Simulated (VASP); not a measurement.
# CsLuS2 (R-3m) in VASP: single point with r2SCAN

Aim: the single point of CsLuS2 with r2SCAN.

Program: VASP 6.6.1. These are calculated values, not measurements. Logs are shortened: lines on timing, memory, paths and dates and some standing lists are left out, and cuts for length are marked.

## 1. The cell of the first run

It takes space group R-3m (No. 166, trigonal). Conventional cell: a = 4.079 Å, b = 4.079 Å, c = 22.589 Å, α = 90.00°, β = 90.00°, γ = 120.00°. Lu (site symmetry -3m) has 6 S at 2.80 Å within 3.7 Å. Within 4.5 Å of Cs (site symmetry -3m) lie 6 S at 3.26 Å and 6 Cs at 4.08 Å and 6 Lu at 4.44 Å. Within 3.9 Å of S (site symmetry 3m) lie 3 Lu at 2.80 Å and 3 Cs at 3.26 Å and 3 S at 3.84 Å.

## 2. Single point, r2SCAN

POSCAR reads:

```
CsLuS2
1.0
    4.0786230000      0.0000000000      0.0000000000
   -2.0393120000      3.5321970000      0.0000000000
   -2.0393120000      1.1773990000      7.5296300000
Lu Cs S
1 1 2
Direct
    0.5000000000      0.5000000000      0.5000000000
    0.0000000000      0.0000000000      0.0000000000
    0.2336900000      0.7663100000      0.7010700000
    0.7663100000      0.2336900000      0.2989300000
```

INCAR.step1 reads:

```
PREC     = Accurate       # precision mode
ENCUT    = 520            # plane-wave cutoff, eV
ISMEAR   = -1             # smearing method
SIGMA    = 0.1            # smearing width, eV
LREAL    = False          # projectors in reciprocal space
LASPH    = True           # aspherical terms in the spheres
NELM     = 80             # most SCF steps
NBANDS   = 31             # bands
GGA      = PE             # functional
ALGO     = Normal         # electronic algorithm
EDIFF    = 1E-4           # SCF threshold, eV
LWAVE    = True           # write WAVECAR
LCHARG   = False          # write CHGCAR
```

INCAR.step2 reads:

```
PREC     = Accurate       # precision mode
ENCUT    = 520            # plane-wave cutoff, eV
EDIFF    = 1E-6           # SCF threshold, eV
ISMEAR   = -1             # smearing method
SIGMA    = 0.1            # smearing width, eV
LREAL    = False          # projectors in reciprocal space
LASPH    = True           # aspherical terms in the spheres
NELM     = 80             # most SCF steps
ALGO     = Normal         # electronic algorithm
ISIF     = 2              # what is computed and relaxed
LWAVE    = False          # write WAVECAR
LCHARG   = True           # write CHGCAR
METAGGA  = R2SCAN         # meta-GGA
LMIXTAU  = True         
LELF     = True           # ELF
LVHAR    = True         
NBANDS   = 31             # bands
ISTART   = 1
```

KPOINTS reads:

```
Automatic mesh
0
Gamma
  7 7 7
```

Potentials or basis: VASP PAW PBE potentials, release 64 (Lu, Cs_sv, S).

Started as:

```console
cat potpaw_PBE.64/Lu/POTCAR potpaw_PBE.64/Cs_sv/POTCAR potpaw_PBE.64/S/POTCAR > POTCAR
cp INCAR.step1 INCAR
mpirun -np 1 vasp_std > vasp.out
cp INCAR.step2 INCAR
mpirun -np 1 vasp_std > vasp.out
```

OUTCAR:

```text
PREC = Accurate
   ENCUT = 520
   EDIFF = 1E-6
   ISMEAR = -1
   LREAL = False
   LASPH = True
   NELM = 80
   ISIF = 2
   METAGGA = R2SCAN
   ISTART = 1

 ion  position               nearest neighbor table
   1  0.500  0.500  0.500-   3 2.80   4 2.80   4 2.80   3 2.80   3 2.80   4 2.80
   2  0.000  0.000  0.000-
   3  0.234  0.766  0.701-   1 2.80   1 2.80   1 2.80
   4  0.766  0.234  0.299-   1 2.80   1 2.80   1 2.80

  LATTYP: Found a trigonal (rhomboedric) cell.
 ALAT       =     7.8892578723
 COS(alpha) =     0.8663632445

  Lattice vectors:

 A1 = (  -2.0393120000,   1.1773990000,   7.5296300000)
 A2 = (   0.0000000000,  -2.3547980000,   7.5296300000)
 A3 = (   2.0393110000,   1.1773990000,   7.5296300000)

Analysis of symmetry for initial positions (statically):
=====================================================================
 Subroutine PRICEL returns:
 Original cell was already a primitive cell.

 Routine SETGRP: Setting up the symmetry group for a
 trigonal (rhombohedral) supercell.

 Subroutine GETGRP returns: Found 12 space group operations
 (whereof 12 operations were pure point group operations)
 out of a pool of 12 trial point group operations.

The static configuration has the point symmetry D_3d.

Analysis of symmetry for dynamics (positions and initial velocities):
=====================================================================
 Subroutine PRICEL returns:
 Original cell was already a primitive cell.

 Routine SETGRP: Setting up the symmetry group for a
 trigonal (rhombohedral) supercell.

 Subroutine GETGRP returns: Found 12 space group operations
 (whereof 12 operations were pure point group operations)
 out of a pool of 12 trial point group operations.

The dynamic configuration has the point symmetry D_3d.

 Subroutine INISYM returns: Found 12 space group operations
 (whereof 12 operations are pure point group operations),
 and found     1 'primitive' translations

----------------------------------------------------------------------------------------

                                     Primitive cell

  volume of cell :     108.4756

  direct lattice vectors                    reciprocal lattice vectors
     4.078623000  0.000000000  0.000000000     0.245180788  0.141554993  0.044269561
    -2.039312000  3.532197000  0.000000000     0.000000000  0.283109917 -0.044269550
    -2.039312000  1.177399000  7.529630000     0.000000000  0.000000000  0.132808651

  length of vectors
     4.078623000  4.078628333  7.889257872     0.286550569  0.286550202  0.132808651

  position of ions in fractional coordinates (direct lattice)
     0.500000000  0.500000000  0.500000000
     0.000000000  0.000000000  0.000000000
     0.233690000  0.766310000  0.701070000
     0.766310000  0.233690000  0.298930000

  ion indices of the primitive-cell ions
   primitive index   ion index
                 1           1
                 2           2
                 3           3
                 4           4

----------------------------------------------------------------------------------------

 KPOINTS: Automatic mesh

Automatic generation of k-mesh.
 Grid dimensions read from file:
 generate k-points for:    7    7    7

 Generating k-lattice:

  Cartesian coordinates                     Fractional coordinates (reciprocal lattice)
     0.035025827  0.020222142  0.006324223     0.142857143 -0.000000000 -0.000000000
     0.000000000  0.040444274 -0.006324221     0.000000000  0.142857143  0.000000000
     0.000000000  0.000000000  0.018972664     0.000000000  0.000000000  0.142857143

  Length of vectors
     0.040935796  0.040935743  0.018972664

  Shift w.r.t. Gamma in fractional coordinates (k-lattice)
     0.000000000  0.000000000  0.000000000

 Subroutine IBZKPT returns following result:
 ===========================================

 Found     44 irreducible k-points:

 Following reciprocal coordinates:
            Coordinates               Weight
  0.000000  0.000000  0.000000      1.000000
  0.142857 -0.000000 -0.000000      6.000000
  0.285714  0.000000 -0.000000      6.000000
  0.428571 -0.000000  0.000000      6.000000
  0.142857  0.142857 -0.000000      6.000000
  0.285714  0.142857 -0.000000     12.000000
[... 16 lines left out ...]
  0.142857  0.285714  0.142857     12.000000
  0.285714  0.285714  0.142857     12.000000
 [... further k-points ...]
   k-points           NKPTS =     44   k-points in BZ     NKDIM =     44   number of bands    NBANDS=     31
   number of dos      NEDOS =    301   number of ions     NIONS =      4
   total plane-waves  NPLWV =  54000
   dimension x,y,z NGX =    30 NGY =   30 NGZ =   60
   dimension x,y,z NGXF=    60 NGYF=   60 NGZF=  120
   ions per type =               1   1   2
   NGX,Y,Z   is equivalent  to a cutoff of  12.23, 12.23, 12.64 a.u.
   NGXF,Y,Z  is equivalent  to a cutoff of  24.46, 24.46, 25.29 a.u.
 SYSTEM =  unknown system
   PREC   = accura    normal or accurate (medium, high low for compatibility)
   ISTART =      1    job   : 0-new  1-cont  2-samecut
   ICHARG =      0    charge: 1-file 2-atom 10-const
   ISPIN  =      1    spin polarized calculation?
   LNONCOLLINEAR =      F non collinear calculations
   LSORBIT =      F    spin-orbit coupling
   LASPH  =      T    aspherical Exc in radial PAW
   ENCUT  =  520.0 eV  38.22 Ry    6.18 a.u.   7.58  7.58 14.67*2*pi/ulx,y,z
   NELM   =     80;   NELMIN=  2; NELMDL=  0     # of ELM steps
   EDIFF  = 0.1E-05   stopping-criterion for ELM
   LREAL  =      F    real-space projection
   EDIFFG = 0.1E-04   stopping-criterion for IOM
   NSW    =      0    number of steps for IOM
   IBRION =     -1    ionic relax: 0-MD 1-quasi-New 2-CG
   NFREE  =      0    steps in history (QN), initial steepest desc. (CG)
   ISIF   =      2    stress and relaxation
   ISYM   =      2    0-nonsym 1-usesym 2-fastsym
   POTIM  = 0.5000    time-step for ionic-motion
   TEBEG  =    0.0;   TEEND  =   0.0 temperature during run
   PSTRESS=    0.0 pullay stress
   NELECT =      46.0000    total number of electrons
   NUPDOWN=      -1.0000    fix difference up-down
   EMIN   =  10.00;   EMAX   =-10.00  energy-range for DOS
   EFERMI =   0.00;   METHOD = LEGACY
   ISMEAR =    -1;   SIGMA  =   0.10  broadening in eV -4-tet -1-fermi 0-gaus
   EFERMI_NEDOS =   21; number of points for ismear=-14 and -15
   IALGO  =     38    algorithm
   IMIX   =      4    mixing-type and parameters
     AMIX     =   0.40;   BMIX     =  1.00
     AMIX_MAG =   1.60;   BMIX_MAG =  1.00
  volume/ion in A,a.u.               =      27.12       183.01
  Fermi-wavevector in a.u.,A,eV,Ry     =   1.229939  2.324247 20.582196  1.512749
  Thomas-Fermi vector in A             =   2.364806
   LORBIT       =      0    0 simple, 1 ext, 2 COOP (PROOUT), +10 PAW based schemes
   METAGGA = R2SCAN    functional components
   LHFCALC =     F    Hartree Fock is set to
   AEXX    =    0.0000 exact exchange contribution
   IVDW    =     0    specifies the selected vdW correction
   LEPSILON=     F    determine dielectric tensor
   LRPA    =     F    only Hartree local field effects (RPA)
 non-spin polarized calculation
  energy-cutoff  :      520.00
  volume of cell :      108.48
 maximum number of plane-waves:      2948
   NGX = 15   NGY = 15   NGZ = 29

 number of electron      46.0000001 magnetization

 Free energy of the ion-electron system (eV)
  ---------------------------------------------------
  ext. energy  EPLUGINS =         0.00000000
  ---------------------------------------------------
  free energy    TOTEN  =       -87.06343337 eV

  energy without entropy =      -87.06343239  energy(sigma->0) =      -87.06343288

 E-fermi :   3.1901     XC(G=0): -10.0474

 val. band max:        2.0152267259   @ k =   0.0000   0.0000   0.0000
 cond. band min:       4.4163200042   @ k =   0.4286  -0.4286   0.1429
 fundamental gap:      2.4010932783
 Fermi energy:         3.1901227136

 k-point     1 :       0.0000    0.0000    0.0000
  band No.  band energies     occupation
      1     -54.9560      2.00000
      2     -24.9855      2.00000
      3     -24.8771      2.00000
      4     -24.8769      2.00000
      5     -19.0574      2.00000
      6      -9.9160      2.00000
[... 23 lines left out ...]
     30       7.9242      0.00000
     31       8.5076      0.00000

 k-point     2 :       0.1429   -0.0000   -0.0000
  band No.  band energies     occupation
      1     -54.9557      2.00000
      2     -24.9822      2.00000
      3     -24.8927      2.00000
      4     -24.8805      2.00000
      5     -19.0219      2.00000
      6      -9.8340      2.00000
[... 23 lines left out ...]
     30       8.2436      0.00000
     31       8.9125      0.00000

 k-point     3 :       0.2857    0.0000   -0.0000
  band No.  band energies     occupation
      1     -54.9549      2.00000
      2     -24.9750      2.00000
      3     -24.9276      2.00000
      4     -24.8883      2.00000
      5     -18.9400      2.00000
      6      -9.6312      2.00000
[... 23 lines left out ...]
     30       8.3546      0.00000
     31       9.2358      0.00000

 k-point     4 :       0.4286   -0.0000    0.0000
  band No.  band energies     occupation
      1     -54.9543      2.00000
      2     -24.9699      2.00000
      3     -24.9546      2.00000
      4     -24.8946      2.00000
      5     -18.8724      2.00000
      6      -9.5598      2.00000
[... 635 lines left out ...]
     30       8.5877      0.00000
     31       9.5086      0.00000

 k-point    23 :       0.1429    0.2857    0.1429
  band No.  band energies     occupation
      1     -54.9544      2.00000
      2     -24.9705      2.00000
      3     -24.9423      2.00000
      4     -24.9001      2.00000
      5     -18.8878      2.00000
      6      -9.5452      2.00000
[... 23 lines left out ...]
     30       8.8681      0.00000
     31       9.2347      0.00000

 k-point    24 :       0.2857    0.2857    0.1429
  band No.  band energies     occupation
      1     -54.9540      2.00000
      2     -24.9667      2.00000
      3     -24.9427      2.00000
      4     -24.9212      2.00000
      5     -18.8453      2.00000
      6      -9.3945      2.00000
[... 23 lines left out ...]
     30       9.1148      0.00000
     31       9.1622      0.00000

 [... further k-points ...]

------------------------ aborting loop because EDIFF is reached ----------------------------------------

  FORCE on cell =-STRESS in cart. coord.  units (eV):
  Direction    XX          YY          ZZ          XY          YZ          ZX
  --------------------------------------------------------------------------------------
  -------------------------------------------------------------------------------------
  Total       -0.8374123     -0.8374151      2.5792868      0.0000001     -0.0000000     -0.0000001
  in kB      -12.3685217    -12.3685628     38.0958880      0.0000018     -0.0000000     -0.0000017
  external PRESSURE =       4.4529345 kB  Pullay stress =       0.0000000 kB

 VOLUME and BASIS-vectors are now :
 -----------------------------------------------------------------------------
  energy-cutoff  :      520.00
  volume of cell :      108.48
      direct lattice vectors                 reciprocal lattice vectors
     4.078623000  0.000000000  0.000000000     0.245180788  0.141554993  0.044269561
    -2.039312000  3.532197000  0.000000000     0.000000000  0.283109917 -0.044269550
    -2.039312000  1.177399000  7.529630000     0.000000000  0.000000000  0.132808651

 POSITION                                       TOTAL-FORCE (eV/Angst)
 -----------------------------------------------------------------------------------
     -0.00000      2.35480      3.76482         0.000000     -0.000000      0.000000
      0.00000      0.00000      0.00000        -0.000000      0.000000      0.000000
     -2.03931      3.53220      5.27880         0.000000     -0.000000     -1.500048
      2.03931      1.17740      2.25083        -0.000000      0.000000      1.500048
 -----------------------------------------------------------------------------------
    total drift:                               -0.000000      0.000000      0.000000

  FREE ENERGIE OF THE ION-ELECTRON SYSTEM (eV)
  ---------------------------------------------------
  free  energy   TOTEN  =       -87.0634333659 eV

  energy  without entropy=      -87.0634323878  energy(sigma->0) =      -87.06343288
```

Wall time 7.4 min (1 thread of AMD EPYC 9R45 (Zen 5), shared host); peak memory 0.31 GiB.

Results:

* Free energy: -87.0634 eV
* Pressure: 0.4 GPa
* Largest force: 1.500 eV/Å
* Band gap on the k mesh: 2.40 eV (least direct gap 2.95 eV)

Forces in eV/Å, atoms in the order of the input:
```
Lu   0.000  0.000  0.000
Cs   0.000  0.000  0.000
S    0.000  0.000 -1.500
S    0.000  0.000  1.500
```

Stress tensor (GPa, compression positive):
```
-1.24  0.00  0.00
 0.00 -1.24  0.00
 0.00  0.00  3.81
```

Caveat: the stress differs along the axes, from -1 to 4 GPa; the PAW data sets were made with another functional, which shifts forces and pressure a little; spin-orbit coupling is left out, which moves the levels of the heavy elements. A k mesh can miss the band edges.
